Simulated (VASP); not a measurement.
Method: optB86b-vdW, VASP's PBE PAW potentials (set 64) (plane waves; VASP).

Input for VASP

INCAR:
```
# general
SYSTEM  =Yb
PREC    =Accurate
ENCUT   =520
LREAL   =.FALSE.
LASPH   =.TRUE.
ICHARG  =11   # fixed density

# electronic loop
EDIFF   =1E-7
NELM    =100   # most electronic steps
ALGO    =Normal   # blocked Davidson
LMAXMIX =6   # l cut-off of mixed one-centre charges

# smearing
ISMEAR  =0
SIGMA   =0.05   # width (eV)

# functional
GGA     =MK
LUSE_VDW=.TRUE.
AGGAC   =0.0
PARAM1  =0.1234
PARAM2  =1.0

# output
LWAVE   =.FALSE.
LCHARG  =.FALSE.
LORBIT  =11
```

KPOINTS:
```
k-points along high-symmetry lines
15
Line-mode
Reciprocal
  0.000000   0.000000   0.000000 ! GAMMA
  0.500000   0.000000   0.500000 ! X

  0.500000   0.000000   0.500000 ! X
  0.625000   0.250000   0.625000 ! U

  0.375000   0.375000   0.750000 ! K
  0.000000   0.000000   0.000000 ! GAMMA

  0.000000   0.000000   0.000000 ! GAMMA
  0.500000   0.500000   0.500000 ! L

  0.500000   0.500000   0.500000 ! L
  0.500000   0.250000   0.750000 ! W

  0.500000   0.250000   0.750000 ! W
  0.500000   0.000000   0.500000 ! X
```

**POSCAR**
```
Yb
1
    0.0000000000     2.6508494435     2.6508494435
    2.6508494435     0.0000000000     2.6508494435
    2.6508494435     2.6508494435     0.0000000000
Yb
1
Direct
  0.0000000000   0.0000000000   0.0000000000
```

POTCAR, in this order: Yb_2 (PBE.64 set). Program: vasp_std. Read from the step before: CHGCAR.

What VASP printed:

### OSZICAR
```
       N       E                     dE             d eps       ncg     rms          rms(c)
DAV:   1     0.523027680174E+01    0.52303E+01   -0.44305E+03  1488   0.866E+02
DAV:   2     0.590292202020E+00   -0.46400E+01   -0.45575E+01  1784   0.505E+01
DAV:   3     0.559014669277E+00   -0.31278E-01   -0.31117E-01  2032   0.456E+00
DAV:   4     0.558941337887E+00   -0.73331E-04   -0.73329E-04  2024   0.179E-01
DAV:   5     0.558941312457E+00   -0.25431E-07   -0.25284E-07  1920   0.363E-03
DAV:   6     0.558941312309E+00   -0.14779E-09   -0.72718E-10  2000   0.148E-04
   1 F= 0.55894131E+00 E0= 0.55979471E+00  d E =-.170679E-02
```

**OUTCAR**
```
 val. band max:        1.6080934658   @ k =   0.5000   0.3214   0.6786

 cond. band min:       1.6362886430   @ k =   0.5000   0.3393   0.6607



 k-point     1 :       0.0000    0.0000    0.0000
  band No.  band energies     occupation
      1     -21.3912      2.00000
      2     -21.3912      2.00000
      3     -21.3912      2.00000
      4      -3.4868      2.00000
      5       4.6760      0.00000
      6       4.6760      0.00000
      7       4.6760      0.00000
      8       6.8114      0.00000

 k-point     2 :       0.0357    0.0000    0.0357
  band No.  band energies     occupation
      1     -21.3955      2.00000
      2     -21.3928      2.00000
      3     -21.3928      2.00000
      4      -3.4476      2.00000
      5       4.6126      0.00000
      6       4.6956      0.00000
      7       4.6956      0.00000
      8       6.7322      0.00000

 k-point     3 :       0.0714    0.0000    0.0714
  band No.  band energies     occupation
      1     -21.4082      2.00000
      2     -21.3973      2.00000
      3     -21.3973      2.00000
      4      -3.3308      2.00000
      5       4.4363      0.00000
      6       4.7545      0.00000
      7       4.7545      0.00000
      8       6.5041      0.00000

 k-point     4 :       0.1071    0.0000    0.1071
  band No.  band energies     occupation
      1     -21.4284      2.00000
      2     -21.4046      2.00000
      3     -21.4046      2.00000
      4      -3.1389      2.00000
      5       4.1798      0.00000
      6       4.8533      0.00000
      7       4.8533      0.00000
      8       6.1536      0.00000

 k-point     5 :       0.1429    0.0000    0.1429
  band No.  band energies     occupation
      1     -21.4549      2.00000
      2     -21.4143      2.00000
      3     -21.4143      2.00000
      4      -2.8761      2.00000
      5       3.8784      0.00000
      6       4.9930      0.00000
      7       4.9930      0.00000
      8       5.7199      0.00000
...
```

The 4f electrons are frozen in the core of the lanthanide potential, so the levels of the filled 4f shell are missing from the bands. The band edges are read only at the k-points of this path, without spin–orbit coupling, and sit at neighbouring points between L and W. The small gap between them doesn't make Yb a semiconductor: fcc Yb is a metal at ambient pressure. The density is held fixed in this step, so its total energy and stress have no physical meaning.

The compound is Yb in the fcc structure. It was relaxed first, which changed the volume by -9 %.
